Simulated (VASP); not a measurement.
VASP runs on SiRu (space group P2_13) share one base input (PBE GGA, plane waves, VASP's PBE PAW potentials (set 64)) and change the settings named in each case.

**KPOINTS**
```
Automatic mesh
0
Gamma
6 6 6
0 0 0
```

**INCAR**
```
! general
SYSTEM   =  SiRu
PREC     =  Accurate
ENCUT    =  300
LREAL    =  .FALSE.
LASPH    =  .TRUE.

! electronic loop
EDIFF    =  1E-6
NELM     =  100
ALGO     =  Normal
LMAXMIX  =  4

! smearing
ISMEAR   =  -1
SIGMA    =  0.02

! functional
GGA      =  PE

! ions
ISIF     =  2

! output
LWAVE    =  .FALSE.
LCHARG   =  .FALSE.
```

### POSCAR
```
SiRu
1
    4.7985340000     0.0000000000     0.0000000000
    0.0000000000     4.7985340000     0.0000000000
    0.0000000000     0.0000000000     4.7985340000
Si Ru
4 4
Direct
  0.1624200000   0.3375800000   0.6624200000
  0.3375800000   0.6624200000   0.1624200000
  0.6624200000   0.1624200000   0.3375800000
  0.8375800000   0.8375800000   0.8375800000
  0.8705900000   0.6294100000   0.3705900000
  0.6294100000   0.3705900000   0.8705900000
  0.3705900000   0.8705900000   0.6294100000
  0.1294100000   0.1294100000   0.1294100000
```

POTCAR, in this order: Si Ru_pv (PBE.64 set). Program: vasp_std.

```json
[
 {"change": "base run", "E(σ→0) (eV/atom)": "-7.9419", "pressure (GPa)": "-9.24", "largest force (eV/Å)": "0.247", "−TS (eV)": "-0.0001"},
 {"change": "GGA removed, POTCAR Si Ru_pv (LDA.64 set)", "E(σ→0) (eV/atom)": "-8.9516", "pressure (GPa)": "(withheld)", "largest force (eV/Å)": "(withheld)", "−TS (eV)": "(withheld)"},
 {"change": "GGA_COMPAT = .FALSE., LNONCOLLINEAR = .TRUE., LSORBIT = .TRUE., MAGMOM = 0.0 0.0 0.0 0.0 0.0 0.0 0.0 0.0 0.0 0.0 0.0 0.0 0.0 0.0 0.0 0.0 0.0 0.0 0.0 0.0 0.0 0.0 0.0 0.0, program vasp_ncl", "E(σ→0) (eV/atom)": "-8.0050", "pressure (GPa)": "-9.15", "largest force (eV/Å)": "0.239", "−TS (eV)": "-0.0003"},
 {"change": "KPOINTS 7×7×7 Γ-centred mesh", "E(σ→0) (eV/atom)": "-7.9419", "pressure (GPa)": "-9.24", "largest force (eV/Å)": "0.247", "−TS (eV)": "-0.0001"}
]
```

**Question.** Some entries are withheld; supply them.

**Answer.** 
- GGA removed, POTCAR Si Ru_pv (LDA.64 set), pressure (GPa): -18.77
- GGA removed, POTCAR Si Ru_pv (LDA.64 set), largest force (eV/Å): 0.402
- GGA removed, POTCAR Si Ru_pv (LDA.64 set), −TS (eV): -0.0002

Energies of different potentials or functionals have different zeros.  At 300 eV the pressure can carry a Pulay error.

Left out are runs that ran out of time, are held back, or changed the cell or the kind of run, fixed moments of cells without a moment, rows past the twelfth, gaps on odd meshes, pressures of charged cells and columns that move by less than the noise.

The structure comes from a computed database's SiRu entry; how it stands against other phases isn't given here. The cell was not relaxed at this level, forces remain on its atoms, its lattice was scaled by up to 2.5 %.
